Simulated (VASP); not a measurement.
OSZICAR of a VASP run on CsCl (CsCl type):

### OSZICAR
```
       N       E                     dE             d eps       ncg     rms          rms(c)
DAV:   1     0.560787251361E+02    0.56079E+02   -0.62040E+03   480   0.961E+02
DAV:   2    -0.336143471907E+02   -0.89693E+02   -0.84721E+02   772   0.178E+02
DAV:   3    -0.395202924765E+02   -0.59059E+01   -0.58876E+01   616   0.516E+01
DAV:   4    -0.395795615551E+02   -0.59269E-01   -0.59258E-01   552   0.632E+00
DAV:   5    -0.395803960592E+02   -0.83450E-03   -0.83445E-03   608   0.726E-01    0.235E+00
DAV:   6    -0.356897666396E+02    0.38906E+01   -0.81981E-01   532   0.851E+00    0.267E+00
DAV:   7    -0.348345669455E+02    0.85520E+00   -0.61491E-01   536   0.706E+00    0.593E-01
DAV:   8    -0.358836395589E+02   -0.10491E+01   -0.45361E-01   488   0.593E+00    0.122E+00
DAV:   9    -0.354359858718E+02    0.44765E+00   -0.33903E-01   480   0.696E+00    0.630E-01
DAV:  10    -0.354954475641E+02   -0.59462E-01   -0.34849E-01   480   0.625E+00    0.171E-01
DAV:  11    -0.355135846601E+02   -0.18137E-01   -0.93602E-03   556   0.120E+00    0.173E-01
DAV:  12    -0.355077290895E+02    0.58556E-02   -0.30394E-03   496   0.623E-01    0.164E-01
DAV:  13    -0.355175113341E+02   -0.97822E-02   -0.66423E-03   480   0.953E-01    0.475E-02
DAV:  14    -0.355184409348E+02   -0.92960E-03   -0.34363E-04   556   0.266E-01    0.799E-03
DAV:  15    -0.355184445084E+02   -0.35737E-05   -0.21282E-05   540   0.575E-02    0.455E-03
DAV:  16    -0.355184555779E+02   -0.11069E-04   -0.30430E-05   496   0.689E-02    0.462E-03
DAV:  17    -0.355184681503E+02   -0.12572E-04   -0.98735E-06   500   0.390E-02    0.187E-03
DAV:  18    -0.355184692248E+02   -0.10745E-05   -0.19095E-06   392   0.155E-02    0.101E-03
DAV:  19    -0.355184691730E+02    0.51828E-07   -0.33743E-07   328   0.465E-03
   1 F= -.35518469E+02 E0= -.35518469E+02  d E =-.355185E+02
       N       E                     dE             d eps       ncg     rms          rms(c)
DAV:   1    -0.355243481510E+02   -0.58789E-02   -0.12413E-01   480   0.245E+00    0.417E-01
DAV:   2    -0.355200293135E+02    0.43188E-02   -0.73326E-03   496   0.594E-01    0.157E-01
DAV:   3    -0.355191852092E+02    0.84410E-03   -0.28881E-03   488   0.390E-01    0.736E-02
DAV:   4    -0.355191056737E+02    0.79535E-04   -0.40836E-04   484   0.266E-01    0.294E-02
DAV:   5    -0.355191668319E+02   -0.61158E-04   -0.29166E-04   488   0.240E-01    0.103E-02
DAV:   6    -0.355191230839E+02    0.43748E-04   -0.18227E-04   480   0.185E-01    0.797E-03
DAV:   7    -0.355191559225E+02   -0.32839E-04   -0.80296E-05   488   0.111E-01    0.584E-03
DAV:   8    -0.355191715554E+02   -0.15633E-04   -0.78841E-06   488   0.356E-02    0.140E-03
DAV:   9    -0.355191714753E+02    0.80031E-07   -0.34935E-07   356   0.536E-03
   2 F= -.35519171E+02 E0= -.35519171E+02  d E =-.702302E-03
       N       E                     dE             d eps       ncg     rms          rms(c)
DAV:   1    -0.355239928506E+02   -0.48213E-02   -0.11266E-01   480   0.233E+00    0.398E-01
DAV:   2    -0.355200606919E+02    0.39322E-02   -0.66830E-03   496   0.564E-01    0.150E-01
DAV:   3    -0.355192927988E+02    0.76789E-03   -0.26271E-03   488   0.371E-01    0.702E-02
DAV:   4    -0.355192255302E+02    0.67269E-04   -0.36760E-04   484   0.251E-01    0.279E-02
DAV:   5    -0.355192764971E+02   -0.50967E-04   -0.25411E-04   488   0.224E-01    0.998E-03
DAV:   6    -0.355192409841E+02    0.35513E-04   -0.15683E-04   480   0.171E-01    0.751E-03
DAV:   7    -0.355192653709E+02   -0.24387E-04   -0.68998E-05   488   0.102E-01    0.545E-03
DAV:   8    -0.355192786368E+02   -0.13266E-04   -0.72059E-06   488   0.341E-02    0.125E-03
DAV:   9    -0.355192785636E+02    0.73265E-07   -0.31070E-07   320   0.501E-03
   3 F= -.35519279E+02 E0= -.35519279E+02  d E =-.809391E-03
```

Which electronic solver shows in the log?

It is blocked Davidson (ALGO = Normal, or the opening steps of other solvers). The INCAR had ALGO = Normal.

Can the final energy be trusted as converged?

The calculation finished and met its thresholds. It stopped with EDIFF = 1E-6, NELM = 100, NSW = 60 and EDIFFG = -0.01 after 3 ionic steps (r2SCAN meta-GGA, plane waves, VASP's PBE PAW potentials (set 64)).

The compound is CsCl in the CsCl type structure. This run relaxes it. Symmetry was kept, so distortions that lower it aren't found.
